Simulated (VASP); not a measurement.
All values below come from PW91 GGA, VASP's PBE PAW potentials (set 64) (plane waves; VASP 6.6.1).

The input files of a VASP run:

File POSCAR:
```
SrTe
1
    0.0000000000     3.3594472707     3.3594472707
    3.3594472707     0.0000000000     3.3594472707
    3.3594472707     3.3594472707     0.0000000000
Sr Te
1 1
Direct
  0.0000000000   0.0000000000   0.0000000000
  0.5000000000   0.5000000000   0.5000000000
```

**KPOINTS**
```
k-points along high-symmetry lines
15
Line-mode
Reciprocal
  0.000000   0.000000   0.000000 ! GAMMA
  0.500000   0.000000   0.500000 ! X

  0.500000   0.000000   0.500000 ! X
  0.625000   0.250000   0.625000 ! U

  0.375000   0.375000   0.750000 ! K
  0.000000   0.000000   0.000000 ! GAMMA

  0.000000   0.000000   0.000000 ! GAMMA
  0.500000   0.500000   0.500000 ! L

  0.500000   0.500000   0.500000 ! L
  0.500000   0.250000   0.750000 ! W

  0.500000   0.250000   0.750000 ! W
  0.500000   0.000000   0.500000 ! X
```

### INCAR
```
! general
SYSTEM  = SrTe
PREC    = Accurate
ENCUT   = 520
LREAL   = F   ! projection in real space or not
LASPH   = T   ! aspherical one-centre terms
ICHARG  = 11   ! fixed density

! electronic loop
EDIFF   = 1E-7   ! SCF stop (eV)
NELM    = 100   ! most electronic steps
ALGO    = Normal   ! blocked Davidson
LMAXMIX = 4   ! l cut-off of mixed one-centre charges

! smearing
ISMEAR  = 0   ! Gaussian
SIGMA   = 0.05   ! width (eV)

! functional
GGA     = 91   ! PW91

! output
LWAVE   = F
LCHARG  = F
LORBIT  = 11   ! lm-projected
```

POTCAR, in this order: Sr_sv Te (PBE.64 set). Program: vasp_std. Read from the step before: CHGCAR.

Output

OSZICAR:
```
       N       E                     dE             d eps       ncg     rms          rms(c)
DAV:   1     0.699871942627E+02    0.69987E+02   -0.70302E+03  2168   0.115E+03
DAV:   2    -0.248544297953E+01   -0.72473E+02   -0.67690E+02  2568   0.201E+02
DAV:   3    -0.708447338680E+01   -0.45990E+01   -0.44635E+01  3268   0.440E+01
DAV:   4    -0.726485231146E+01   -0.18038E+00   -0.18004E+00  3228   0.815E+00
DAV:   5    -0.726750137021E+01   -0.26491E-02   -0.26488E-02  2984   0.988E-01
DAV:   6    -0.726755634288E+01   -0.54973E-04   -0.54970E-04  3004   0.117E-01
DAV:   7    -0.726755706069E+01   -0.71781E-06   -0.71782E-06  3148   0.150E-02
DAV:   8    -0.726755707152E+01   -0.10831E-07   -0.10863E-07  2308   0.185E-03
   1 F= -.72675571E+01 E0= -.72675571E+01  d E =-.197418E-17
```

### OUTCAR
```
 val. band max:        2.6263671101   @ k =   0.0000   0.0000   0.0000

 cond. band min:       4.3839786663   @ k =   0.5000   0.0000   0.5000



 k-point     1 :       0.0000    0.0000    0.0000
  band No.  band energies     occupation
      1     -32.0600      2.00000
      2     -14.1077      2.00000
      3     -14.1077      2.00000
      4     -14.1077      2.00000
      5      -7.2555      2.00000
      6       2.6264      2.00000
      7       2.6264      2.00000
      8       2.6264      2.00000
      9       5.3835      0.00000
     10       5.9082      0.00000
     11       5.9082      0.00000
     12       5.9083      0.00000

 k-point     2 :       0.0357    0.0000    0.0357
  band No.  band energies     occupation
      1     -32.0599      2.00000
      2     -14.1091      2.00000
      3     -14.1081      2.00000
      4     -14.1081      2.00000
      5      -7.2466      2.00000
      6       2.5215      2.00000
      7       2.6082      2.00000
      8       2.6082      2.00000
      9       5.4675      0.00000
     10       5.8764      0.00000
     11       5.9551      0.00000
     12       5.9551      0.00000

 k-point     3 :       0.0714    0.0000    0.0714
  band No.  band energies     occupation
      1     -32.0597      2.00000
      2     -14.1130      2.00000
      3     -14.1092      2.00000
      4     -14.1092      2.00000
      5      -7.2207      2.00000
      6       2.2587      2.00000
      7       2.5574      2.00000
      8       2.5574      2.00000
      9       5.6495      0.00000
     10       5.7870      0.00000
     11       6.0912      0.00000
     12       6.0912      0.00000

 k-point     4 :       0.1071    0.0000    0.1071
  band No.  band energies     occupation
      1     -32.0594      2.00000
      2     -14.1191      2.00000
      3     -14.1111      2.00000
      4     -14.1111      2.00000
      5      -7.1801      2.00000
      6       1.9284      2.00000
      7       2.4832      2.00000
...
```

The density is held fixed in this step, so its total energy and stress have no physical meaning. Unless said otherwise, spin-orbit coupling is left out, though it shifts the bands of the heavy elements here.

The compound is SrTe in the rock salt structure. It was relaxed first.
